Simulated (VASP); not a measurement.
Calculation: SCAN meta-GGA, VASP's PBE PAW potentials (set 64) (plane waves; VASP).

VASP ran on this input.

POSCAR:
```
Sn
1
    0.0000000000     3.3104373941     3.3104373941
    3.3104373941     0.0000000000     3.3104373941
    3.3104373941     3.3104373941     0.0000000000
Sn
2
Direct
  0.0000000000   0.0000000000   0.0000000000
  0.2500000000   0.2500000000   0.2500000000
```

INCAR:
```
! general
SYSTEM  = Sn
PREC    = Accurate
ENCUT   = 520
LREAL   = .False.   ! projection in real space or not
LASPH   = .True.

! electronic loop
EDIFF   = 1E-7   ! SCF stop (eV)
NELM    = 100   ! most electronic steps
ALGO    = Normal   ! blocked Davidson
LMAXMIX = 4
LMIXTAU = .True.

! smearing
ISMEAR  = 1
SIGMA   = 0.1   ! width (eV)

! functional
METAGGA = SCAN

! ions
ISIF    = 2   ! forces and stress, cell fixed

! output
LWAVE   = .False.
LCHARG  = .False.
```

### KPOINTS
```
kpoints
0
G
 10 10 10
```

POTCAR, in this order: Sn_d (PBE.64 set). Program: vasp_std.

Output

File OSZICAR:
```
       N       E                     dE             d eps       ncg     rms          rms(c)
DAV:   1     0.145707450801E+03    0.14571E+03   -0.15471E+04  1692   0.224E+03
DAV:   2    -0.550831757433E+02   -0.20079E+03   -0.19849E+03  1692   0.444E+02
DAV:   3    -0.748157807216E+02   -0.19733E+02   -0.19622E+02  1940   0.151E+02
DAV:   4    -0.754489404468E+02   -0.63316E+00   -0.63204E+00  1870   0.299E+01
DAV:   5    -0.754748620502E+02   -0.25922E-01   -0.25920E-01  2294   0.566E+00    0.237E+00
DAV:   6    -0.717279113626E+02    0.37470E+01   -0.12042E+00  2026   0.202E+01    0.109E+00
DAV:   7    -0.712679373761E+02    0.45997E+00   -0.40582E-01  1784   0.746E+00    0.649E-01
DAV:   8    -0.717233604953E+02   -0.45542E+00   -0.47557E-01  1694   0.611E+00    0.376E-01
DAV:   9    -0.715458186768E+02    0.17754E+00   -0.89030E-02  1692   0.394E+00    0.378E-01
DAV:  10    -0.718279277038E+02   -0.28211E+00   -0.23719E-01  1692   0.608E+00    0.414E-01
DAV:  11    -0.715781157590E+02    0.24981E+00   -0.21235E-01  1692   0.485E+00    0.369E-01
DAV:  12    -0.717423103466E+02   -0.16419E+00   -0.40477E-01  1692   0.761E+00    0.320E-01
DAV:  13    -0.717376719669E+02    0.46384E-02   -0.48828E-02  1782   0.181E+00    0.325E-01
DAV:  14    -0.717638030490E+02   -0.26131E-01   -0.25234E-01  1692   0.577E+00    0.388E-01
DAV:  15    -0.716881770698E+02    0.75626E-01   -0.17756E-01  1692   0.515E+00    0.376E-01
DAV:  16    -0.716882072312E+02   -0.30161E-04   -0.15582E-03  2076   0.500E-01    0.358E-01
DAV:  17    -0.717315400652E+02   -0.43333E-01   -0.56424E-02  2052   0.351E+00    0.164E-01
DAV:  18    -0.717700121549E+02   -0.38472E-01   -0.46854E-01  1698   0.603E+00    0.148E-01
DAV:  19    -0.717689519623E+02    0.10602E-02   -0.85949E-03  1842   0.918E-01    0.110E-01
DAV:  20    -0.717680283870E+02    0.92358E-03   -0.24960E-03  1716   0.592E-01    0.947E-02
DAV:  21    -0.717679108807E+02    0.11751E-03   -0.16779E-04  1802   0.143E-01    0.100E-01
DAV:  22    -0.717683687202E+02   -0.45784E-03   -0.11498E-03  1692   0.397E-01    0.104E-01
DAV:  23    -0.717692260622E+02   -0.85734E-03   -0.16224E-02  1692   0.146E+00    0.742E-02
DAV:  24    -0.717656650859E+02    0.35610E-02   -0.58745E-03  1692   0.953E-01    0.593E-02
DAV:  25    -0.717649443340E+02    0.72075E-03   -0.14703E-03  1696   0.468E-01    0.429E-02
DAV:  26    -0.717649652370E+02   -0.20903E-04   -0.14342E-04  1692   0.124E-01    0.444E-02
DAV:  27    -0.717653440418E+02   -0.37880E-03   -0.26500E-03  1692   0.601E-01    0.429E-02
DAV:  28    -0.717645872300E+02    0.75681E-03   -0.12666E-03  1692   0.406E-01    0.230E-02
DAV:  29    -0.717645160166E+02    0.71213E-04   -0.43532E-04  1706   0.243E-01    0.217E-02
DAV:  30    -0.717645561424E+02   -0.40126E-04   -0.42626E-04  1692   0.242E-01    0.142E-02
DAV:  31    -0.717646660253E+02   -0.10988E-03   -0.26725E-04  1692   0.191E-01    0.123E-02
DAV:  32    -0.717646769051E+02   -0.10880E-04   -0.37650E-04  1692   0.227E-01    0.117E-02
DAV:  33    -0.717646317893E+02    0.45116E-04   -0.53967E-05  1692   0.858E-02    0.690E-03
DAV:  34    -0.717646677674E+02   -0.35978E-04   -0.84909E-06  1700   0.349E-02    0.695E-03
DAV:  35    -0.717646686244E+02   -0.85700E-06   -0.12188E-05  1692   0.409E-02    0.774E-03
DAV:  36    -0.717646672120E+02    0.14123E-05   -0.16674E-06  1714   0.164E-02    0.799E-03
DAV:  37    -0.717646703804E+02   -0.31683E-05   -0.25797E-06  1692   0.203E-02    0.758E-03
DAV:  38    -0.717646677487E+02    0.26317E-05   -0.11556E-05  1692   0.433E-02    0.552E-03
DAV:  39    -0.717646702703E+02   -0.25216E-05   -0.53025E-06  1696   0.296E-02    0.359E-03
DAV:  40    -0.717646770614E+02   -0.67911E-05   -0.21540E-06  1720   0.167E-02    0.210E-03
DAV:  41    -0.717646760498E+02    0.10115E-05   -0.21897E-06  1692   0.160E-02    0.176E-03
DAV:  42    -0.717646754550E+02    0.59485E-06   -0.32006E-07  1374   0.682E-03    0.191E-03
DAV:  43    -0.717646747285E+02    0.72653E-06   -0.17141E-07  1318   0.466E-03    0.166E-03
DAV:  44    -0.717646784616E+02   -0.37331E-05   -0.55946E-07  1404   0.932E-03    0.107E-03
DAV:  45    -0.717646794168E+02   -0.95521E-06   -0.32453E-07  1336   0.579E-03    0.109E-03
DAV:  46    -0.717646795511E+02   -0.13424E-06   -0.19617E-07  1316   0.541E-03    0.870E-04
DAV:  47    -0.717646794813E+02    0.69761E-07   -0.45856E-08   848   0.306E-03
   1 F= -.71764679E+02 E0= -.71764491E+02  d E =-.565208E-03
```

OUTCAR:
```
------------------------ aborting loop because EDIFF is reached ----------------------------------------
  FORCE on cell =-STRESS in cart. coord.  units (eV):
  Direction    XX          YY          ZZ          XY          YZ          ZX
  --------------------------------------------------------------------------------------
  Total       -0.4781968     -0.4781968     -0.4781968      0.0000000     -0.0000000      0.0000000
  in kB      -10.5592031    -10.5592031    -10.5592031      0.0000000     -0.0000000      0.0000000
  external PRESSURE =     -10.5592031 kB  Pullay stress =       0.0000000 kB
  volume of cell :       72.56
      direct lattice vectors                 reciprocal lattice vectors
     0.000000000  3.310437394  3.310437394    -0.151037443  0.151037443  0.151037443
     3.310437394  0.000000000  3.310437394     0.151037443 -0.151037443  0.151037443
     3.310437394  3.310437394  0.000000000     0.151037443  0.151037443 -0.151037443
 POSITION                                       TOTAL-FORCE (eV/Angst)
 -----------------------------------------------------------------------------------
      0.00000      0.00000      0.00000         0.000000      0.000000      0.000000
      1.65522      1.65522      1.65522        -0.000000     -0.000000     -0.000000
 -----------------------------------------------------------------------------------
    total drift:                                0.000000      0.000000      0.000000
  FREE ENERGIE OF THE ION-ELECTRON SYSTEM (eV)
  ---------------------------------------------------
  free  energy   TOTEN  =       -71.7646794813 eV

  energy  without entropy=      -71.7641142730  energy(sigma->0) =      -71.76449108
```
(Selected blocks of OUTCAR.)

The compound is Sn in the diamond structure, grey tin, stable below 13 °C. This cell is one point of a volume scan, at 1.03 of the reference volume.
